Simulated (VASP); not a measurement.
A convergence study with VASP on InSb (zinc blende): a few settings are varied, all else stays as given below, so the limit is that of these other settings.

```
CELL_PARAMETERS angstrom
      0.00000     3.24000     3.24000
      3.24000     0.00000     3.24000
      3.24000     3.24000     0.00000
ATOMIC_POSITIONS crystal
  In 0.00000 0.00000 0.00000
  Sb 0.25000 0.25000 0.25000
```

Computed with HSE06 screened hybrid, VASP's PBE PAW potentials (set 64) (plane waves; VASP). The last row used: 520 eV cut-off, 4×4×4 Γ-centred mesh, Gaussian smearing of 0.050 eV, potentials In_d Sb.

Unless said otherwise, spin-orbit coupling is left out, though it shifts the bands of the heavy elements here. Gaps are read on the run's mesh, which can miss a band edge.

```
setting                           E (eV/atom)  pressure (GPa)  gap on the mesh (eV)  electronic steps
--------------------------------  -----------  --------------  --------------------  ----------------
ENCUT = 300, PRECFOCK = Fast          -4.1798            0.90                 0.573                21
ENCUT = 400, PRECFOCK = Fast          -4.1813            1.12                 0.577                21
ENCUT = 520, PRECFOCK = Fast          -4.1814            1.13                 0.576                21
ENCUT = 300, PRECFOCK = Normal        -4.1798            0.90                 0.573                21
ENCUT = 400, PRECFOCK = Normal        -4.1814            1.11                 0.576                21
ENCUT = 520, PRECFOCK = Normal        -4.1814            1.13                 0.576                21
ENCUT = 300, PRECFOCK = Accurate      -4.1798            0.90                 0.573                21
ENCUT = 400, PRECFOCK = Accurate      -4.1814            1.11                 0.576                21
ENCUT = 520, PRECFOCK = Accurate      -4.1814            1.13                 0.576                21
```

Left out are rungs that failed or repeat a setting and relaxations that didn't move; long series are thinned to 24 rows.

The compound is InSb in the zinc blende structure. The cell was not relaxed at this level.
